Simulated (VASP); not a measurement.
# AlIr (Pm-3m) in VASP: further runs, part 3 of 3

VASP 6.6.1.

## Step 6: Electric field gradients, PBEsol

This run uses another cell than the first one, of 13.43 Å³/atom, 2.000 times its volume.

Input file INCAR:

```
PREC     = Accurate       # precision mode
ENCUT    = 520            # plane-wave cutoff, eV
EDIFF    = 1E-8           # SCF threshold, eV
ISMEAR   = -1             # smearing method
SIGMA    = 0.05           # smearing width, eV
LREAL    = False          # projectors in reciprocal space
LASPH    = True           # aspherical terms in the spheres
NELM     = 80             # most SCF steps
ALGO     = Normal         # electronic algorithm
ISIF     = 2              # what is computed and relaxed
LWAVE    = False          # write WAVECAR
LCHARG   = False          # write CHGCAR
GGA      = PS             # functional
LEFG     = True         
NBANDS   = 13             # bands
```

Input file KPOINTS:

```
regular mesh
0
Gamma
  12 12 12
```

Input file POSCAR:

```
AlIr
1.0
    2.9945548500      0.0000000000      0.0000000000
    0.0000000000      2.9945548500      0.0000000000
    0.0000000000      0.0000000000      2.9945548500
Al Ir
1 1
Direct
    0.0000000000      0.0000000000      0.0000000000
    0.5000000000      0.5000000000      0.5000000000
```

Potentials or basis: VASP PAW PBE potentials, release 64 (Al, Ir).

Run with:

```sh
$ cat potpaw_PBE.64/Al/POTCAR potpaw_PBE.64/Ir/POTCAR > POTCAR
$ mpirun -np 1 vasp_std > vasp.out
```

OUTCAR:

```text
PREC = Accurate
   ENCUT = 520
   EDIFF = 1E-8
   ISMEAR = -1
   LREAL = False
   LASPH = True
   NELM = 80
   ISIF = 2
   GGA = PS

 ion  position               nearest neighbor table
   1  0.000  0.000  0.000-   2 2.59   2 2.59   2 2.59   2 2.59   2 2.59   2 2.59   2 2.59   2 2.59

   2  0.500  0.500  0.500-   1 2.59   1 2.59   1 2.59   1 2.59   1 2.59   1 2.59   1 2.59   1 2.59

  LATTYP: Found a simple cubic cell.
 ALAT       =     2.9945548500

  Lattice vectors:

 A1 = (   2.9945548500,   0.0000000000,   0.0000000000)
 A2 = (   0.0000000000,   2.9945548500,   0.0000000000)
 A3 = (   0.0000000000,   0.0000000000,   2.9945548500)

Analysis of symmetry for initial positions (statically):
=====================================================================
 Subroutine PRICEL returns:
 Original cell was already a primitive cell.

 Routine SETGRP: Setting up the symmetry group for a
 simple cubic supercell.

 Subroutine GETGRP returns: Found 48 space group operations
 (whereof 48 operations were pure point group operations)
 out of a pool of 48 trial point group operations.

The static configuration has the point symmetry O_h .

Analysis of symmetry for dynamics (positions and initial velocities):
=====================================================================
 Subroutine PRICEL returns:
 Original cell was already a primitive cell.

 Routine SETGRP: Setting up the symmetry group for a
 simple cubic supercell.

 Subroutine GETGRP returns: Found 48 space group operations
 (whereof 48 operations were pure point group operations)
 out of a pool of 48 trial point group operations.

[... 166 lines left out ...]
     10      20.6259      0.00000
     11      20.6259      0.00000
     12      22.2663      0.00000
     13      29.1479      0.00000
[... 354 lines left out ...]
  band No.  band energies     occupation
      1       2.6315      2.00000
      2       4.2149      2.00000
      3       6.7528      2.00000
      4       7.1671      2.00000
      5       7.4412      2.00000
      6       7.8137      2.00000
      7      11.0973      0.00270
      8      13.9810      0.00000
      9      16.8231      0.00000
     10      20.4220      0.00000
     11      21.5272      0.00000
     12      24.3514      0.00000
     13      24.8500      0.00000

 [... further k-points ...]
[... 5 lines left out ...]
  --------------------------------------------------------------------------------------
  -------------------------------------------------------------------------------------
  Total       -0.1619320     -0.1619320     -0.1619320      0.0000000      0.0000000      0.0000000
  in kB       -9.6615432     -9.6615432     -9.6615432      0.0000000      0.0000000      0.0000000
  external PRESSURE =      -9.6615432 kB  Pullay stress =       0.0000000 kB

 VOLUME and BASIS-vectors are now :
 -----------------------------------------------------------------------------
  energy-cutoff  :      520.00
  volume of cell :       26.85
      direct lattice vectors                 reciprocal lattice vectors
     2.994554850  0.000000000  0.000000000     0.333939450  0.000000000  0.000000000
     0.000000000  2.994554850  0.000000000     0.000000000  0.333939450  0.000000000
     0.000000000  0.000000000  2.994554850     0.000000000  0.000000000  0.333939450

 POSITION                                       TOTAL-FORCE (eV/Angst)
 -----------------------------------------------------------------------------------
      0.00000      0.00000      0.00000         0.000000      0.000000      0.000000
      1.49728      1.49728      1.49728         0.000000      0.000000      0.000000
 -----------------------------------------------------------------------------------
    total drift:                                0.000000     -0.000000     -0.000000

  FREE ENERGIE OF THE ION-ELECTRON SYSTEM (eV)
  ---------------------------------------------------
  free  energy   TOTEN  =       -15.7987776343 eV

  energy  without entropy=      -15.7950132870  energy(sigma->0) =      -15.79689546

 Electric field gradients (V/A^2)
---------------------------------------------------------------------
 ion       V_xx      V_yy      V_zz      V_xy      V_xz      V_yz
---------------------------------------------------------------------
   1       0.000     0.000     0.000    -0.000     0.000     0.000
   2       0.000    -0.000     0.000     0.000     0.000    -0.000
---------------------------------------------------------------------

 Electric field gradients after diagonalization (V/A^2)
 (convention: |V_zz| > |V_xx| > |V_yy|)
----------------------------------------------------------------------
 ion       V_xx      V_yy      V_zz     asymmetry (V_yy - V_xx)/ V_zz
----------------------------------------------------------------------
   1       0.000     0.000     0.000      -0.774
   2      -0.000     0.000     0.000       0.079
----------------------------------------------------------------------

           NMR quadrupolar parameters

 Cq : quadrupolar parameter    Cq=e*Q*V_zz/h
 eta: asymmetry parameters     (V_yy - V_xx)/ V_zz
 Q  : nuclear electric quadrupole moment in mb (millibarn)
----------------------------------------------------------------------
 ion       Cq(MHz)       eta       Q (mb)
----------------------------------------------------------------------
   1       0.000      -0.774       1.000
   2       0.000       0.079       1.000
----------------------------------------------------------------------
```

It took 17 s on 1 thread of Intel Xeon 6975P-C, shared host; peak memory 0.16 GiB.

What came out:

- Free energy: -15.7988 eV
- Pressure: -1.0 GPa
- Band gap on the k mesh: zero (band 6 reaches 12.09 eV, above the bottom of band 7 at 10.49 eV)

Caveat: without QUAD_EFG the Cq values of the log hold for a quadrupole moment of 1 mb, not for the nuclei; the PAW data sets were made with another functional, which shifts forces and pressure a little; spin-orbit coupling is left out, which moves the levels of the heavy elements.

## Step 7: The runs side by side

```tsv
cell	gap on the mesh (eV)	pressure (GPa)
a = 2.780 Å, 2 atoms	none	89.7
a = 2.837 Å, 2 atoms	none	56.6
a = 2.995 Å, 2 atoms	none	-1.0
```

Alike in all rows: task electric field gradients; level PBEsol; potentials or basis VASP PAW PBE potentials, release 64 (Al, Ir); no spin polarisation; k mesh 12 × 12 × 12; cutoff (eV) 520; smearing fermi-dirac 0.05 eV.

Caveats: the PAW data sets were made with another functional, which shifts forces and pressure a little; spin-orbit coupling is left out, which moves the levels of the heavy elements.

Total energies depend on the potentials used, so only differences within one code and one set of settings carry meaning.
